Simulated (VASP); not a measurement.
Method: PBE GGA, VASP's PBE PAW potentials (set 64) (plane waves; VASP).

VASP ran on this input.

**POSCAR**
```
TaAs
1
   -1.7436820000     1.7436820000     5.9424630000
    1.7436820000    -1.7436820000     5.9424630000
    1.7436820000     1.7436820000    -5.9424630000
Ta As
2 2
Direct
  0.4999700000   0.9999700000   0.5000000000
  0.7499700000   0.7499700000   0.0000000000
  0.0826300000   0.5826300000   0.5000000000
  0.3326300000   0.3326300000   0.0000000000
```

**INCAR**
```
# general
SYSTEM  = TaAs
PREC    = Accurate
ENCUT   = 300   # plane-wave cut-off (eV)
LREAL   = .FALSE.   # projection in real space or not
LASPH   = .TRUE.

# electronic loop
EDIFF   = 1E-6
NELM    = 100   # most electronic steps
ALGO    = Normal
LMAXMIX = 6   # l cut-off of mixed one-centre charges

# smearing
ISMEAR  = -1   # Fermi-Dirac
SIGMA   = 0.136   # width (eV)

# functional
GGA     = PE   # PBE

# ions
ISIF    = 2   # forces and stress, cell fixed

# output
LWAVE   = .FALSE.
LCHARG  = .FALSE.
```

KPOINTS:
```
Automatic
0
Gamma
 8 8 8
0 0 0
```

POTCAR, in this order: Ta_pv As (PBE.64 set). Program: vasp_std.

The resulting files:

File OUTCAR:
```
 ion  position               nearest neighbor table
   1  0.500  1.000  0.500-   4 2.64   4 2.64   3 2.65   3 2.65   3 2.65   3 2.65   2 3.45   2 3.45
                             2 3.45   2 3.45
   2  0.750  0.750  0.000-   3 2.64   3 2.64   4 2.65   4 2.65   4 2.65   4 2.65   1 3.45   1 3.45
                             1 3.45   1 3.45
   3  0.083  0.583  0.500-   2 2.64   2 2.64   1 2.65   1 2.65   1 2.65   1 2.65
   4  0.333  0.333  0.000-   1 2.64   1 2.64   2 2.65   2 2.65   2 2.65   2 2.65
  LATTYP: Found a body centered tetragonal cell.
 ALAT       =     3.4873640000
 C/A-ratio  =     3.4079969857
 Subroutine PRICEL returns:
 Original cell was already a primitive cell.
 Subroutine GETGRP returns: Found  8 space group operations
The static configuration has the point symmetry C_2v.
 The point group associated with its full space group is C_4v.
The dynamic configuration has the point symmetry C_2v.
 Subroutine INISYM returns: Found  8 space group operations
 Subroutine IBZKPT returns following result:
 Found     59 irreducible k-points:

 Following reciprocal coordinates:
            Coordinates               Weight
  0.000000  0.000000  0.000000      1.000000
  0.125000  0.000000  0.000000      8.000000
  0.250000  0.000000  0.000000      8.000000
...
```

**OSZICAR**
```
       N       E                     dE             d eps       ncg     rms          rms(c)
DAV:   1     0.174367469447E+03    0.17437E+03   -0.12789E+04  2456   0.102E+03
DAV:   2    -0.292682176368E+02   -0.20364E+03   -0.19723E+03  2884   0.303E+02
DAV:   3    -0.368741644581E+02   -0.76059E+01   -0.74219E+01  3004   0.540E+01
DAV:   4    -0.370149824968E+02   -0.14082E+00   -0.13983E+00  3024   0.652E+00
DAV:   5    -0.370181758152E+02   -0.31933E-02   -0.31883E-02  2948   0.791E-01    0.207E+01
DAV:   6    -0.351962007895E+02    0.18220E+01   -0.69002E+00  2912   0.156E+01    0.885E+00
DAV:   7    -0.351129058905E+02    0.83295E-01   -0.55473E-01  3224   0.471E+00    0.268E+00
DAV:   8    -0.350976247071E+02    0.15281E-01   -0.58166E-02  3060   0.111E+00    0.316E-01
DAV:   9    -0.350973734254E+02    0.25128E-03   -0.60758E-03  3068   0.397E-01    0.123E-01
DAV:  10    -0.350973092965E+02    0.64129E-04   -0.83160E-04  3024   0.220E-01    0.162E-02
DAV:  11    -0.350973077740E+02    0.15225E-05   -0.27334E-05  2996   0.351E-02    0.114E-02
DAV:  12    -0.350973037596E+02    0.40144E-05   -0.10764E-05  3084   0.237E-02    0.139E-03
DAV:  13    -0.350973037401E+02    0.19540E-07   -0.27772E-07  1828   0.370E-03
   1 F= -.35097304E+02 E0= -.35069045E+02  d E =-.565174E-01
```

File OUTCAR:
```
------------------------ aborting loop because EDIFF is reached ----------------------------------------
  FORCE on cell =-STRESS in cart. coord.  units (eV):
  Direction    XX          YY          ZZ          XY          YZ          ZX
  --------------------------------------------------------------------------------------
  Total       -1.8770215     -1.8770215     -1.9158226      0.0000000      0.0000000      0.0000000
  in kB      -41.6120192    -41.6120192    -42.4722071      0.0000000      0.0000000      0.0000000
  external PRESSURE =     -41.8987485 kB  Pullay stress =       0.0000000 kB
  volume of cell :       72.27
      direct lattice vectors                 reciprocal lattice vectors
    -1.743682000  1.743682000  5.942463000     0.000000000  0.286749533  0.084140196
     1.743682000 -1.743682000  5.942463000     0.286749533  0.000000000  0.084140196
     1.743682000  1.743682000 -5.942463000     0.286749533  0.286749533  0.000000000
 POSITION                                       TOTAL-FORCE (eV/Angst)
 -----------------------------------------------------------------------------------
      1.74368      0.00000      5.94211        -0.000000      0.000000      0.008018
      0.00000      0.00000      8.91334         0.000000     -0.000000      0.008018
      1.74368      0.00000      0.98205         0.000000     -0.000000     -0.008018
      0.00000      0.00000      3.95328        -0.000000      0.000000     -0.008018
 -----------------------------------------------------------------------------------
    total drift:                                0.000000      0.000000     -0.000176
  FREE ENERGIE OF THE ION-ELECTRON SYSTEM (eV)
  ---------------------------------------------------
  free  energy   TOTEN  =       -35.0973037401 eV

  energy  without entropy=      -35.0407863286  energy(sigma->0) =      -35.06904503
```
(Selected blocks of OUTCAR.)

At this cut-off the stress carries a Pulay error, which pulls relaxed volumes low.

The structure comes from a computed database's TaAs entry, with its cell scaled up, so most of the negative pressure comes from the stretched cell and not from the Pulay error; how it stands against other phases isn't given here. The cell was not relaxed at this level. The k-mesh is coarse (spacing up to 0.32 per Å, 2π included), so the numbers may not be converged in it.
